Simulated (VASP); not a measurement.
Here is the system:

```
AlN
1.0
    1.55665    -2.69620     0.00000
    1.55665     2.69620     0.00000
    0.00000     0.00000     4.98373
Al N
2 2
Direct
  0.66667   0.33333   0.50002
  0.33333   0.66667   0.00002
  0.66667   0.33333   0.88198
  0.33333   0.66667   0.38198
```

Method: PBEsol GGA, VASP's PBE PAW potentials (set 64) (plane waves; VASP 6.6.1). Run with 600 eV cut-off, 12×12×6 Γ-centred mesh, Gaussian smearing of 0.050 eV, potentials Al N.

Each row applies one change to this cell, which was relaxed at other settings and keeps the small stress of the first row; at a fixed cut-off the stress holds a Pulay part, so it need not integrate to ΔE exactly. Stress is in GPa, positive when the cell is compressed; gaps are those on the k-mesh, and 0.00 means metallic.

| change | ΔE (meV/atom) | σxx | σyy | σzz | largest shear component, with its sign (GPa) | gap (eV) |
|---|---|---|---|---|---|---|
| none | 0.0 | -0.07 | -0.07 | -0.12 | 0.00 | 4.11 |
| shear strain γ_xy = +0.5 % with the ions relaxed | 0.1 | -0.08 | -0.07 | -0.13 | -0.62 | 4.11 |
| shear strain γ_xy = -0.5 % with the ions relaxed | 0.1 | -0.08 | -0.07 | -0.13 | 0.62 | 4.11 |
| shear strain γ_xy = +1.0 % with the ions relaxed | 0.4 | -0.10 | -0.05 | -0.14 | -1.23 | 4.11 |
| shear strain γ_xy = -1.0 % with the ions relaxed | 0.4 | -0.10 | -0.05 | -0.14 | 1.23 | 4.11 |
| shear strain γ_xy = +1.5 % with the ions relaxed | 0.9 | -0.09 | -0.03 | -0.17 | -1.83 | 4.11 |
| shear strain γ_xy = -1.5 % with the ions relaxed | 0.9 | -0.09 | -0.03 | -0.17 | 1.83 | 4.11 |
| shear strain γ_xy = +3.0 % with the ions relaxed | 3.6 | -0.22 | 0.12 | -0.19 | -3.64 | 4.11 |
| shear strain γ_xy = -3.0 % with the ions relaxed | 3.6 | -0.22 | 0.12 | -0.19 | 3.64 | 4.11 |

Failed runs are left out, and for metals the shear rows, which the mesh's noise covers.

The compound is AlN in the wurtzite structure.
